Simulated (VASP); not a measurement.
VASP runs on Pd$_{2}$SrAs$_{2}$ (space group I4/mmm) share one base input (LDA (Ceperley-Alder, Perdew-Zunger), plane waves, VASP's LDA PAW potentials (set 64)) and change the settings named in each case.

**KPOINTS**
```
Automatic mesh
0
Gamma
7 7 7
0 0 0
```

INCAR:
```
ALGO  =  Normal
EDIFF  =  1E-6
ENCUT  =  300
ISIF  =  2
ISMEAR  =  -1
LASPH  =  T
LCHARG  =  F
LMAXMIX  =  4
LREAL  =  F
LWAVE  =  F
NELM  =  100
PREC  =  Accurate
SIGMA  =  0.05
SYSTEM  =  Sr(AsPd)2
```

### POSCAR
```
Sr(AsPd)2
10.219420
 -0.2133093659   0.2133093659   0.5000000000
  0.2133093659  -0.2133093659   0.5000000000
  0.2133093659   0.2133093659  -0.5000000000
Sr As Pd
1 2 2
Cart
  0.0000000000   0.0000000000   0.0000000000
 -0.0000000000   0.0000000000   0.6237900000
  0.0000000000  -0.0000000000   0.3762100000
 -0.0000000000   0.2133093659   0.2500000000
  0.2133093659   0.0000000000   0.2500000000
```

POTCAR, in this order: Sr_sv As Pd (LDA.64 set). Program: vasp_std.

```
change                                                                                                                                                  E (eV/atom)  P (GPa)  −TS (eV)
------------------------------------------------------------------------------------------------------------------------------------------------------  -----------  -------  --------
base run                                                                                                                                                    -5.9565    -3.07   -0.0122
GGA = PS, POTCAR Sr_sv As Pd (PBE.64 set)                                                                                                                   -5.5981    -0.22   -0.0120
GGA_COMPAT = .FALSE., LNONCOLLINEAR = .TRUE., LSORBIT = .TRUE., MAGMOM = 0.0 0.0 0.0 0.0 0.0 0.0 0.0 0.0 0.0 0.0 0.0 0.0 0.0 0.0 0.0, program vasp_ncl      -5.9940    -3.05   -0.0122
KPOINTS 1×1×1 Γ-centred mesh                                                                                                                                -4.8561     3.23   -0.1844
```
 Energies of different potentials or functionals have different zeros.

The structure comes from a computed database's Pd2SrAs2 entry; how it stands against other phases isn't given here. The cell was not relaxed at this level.
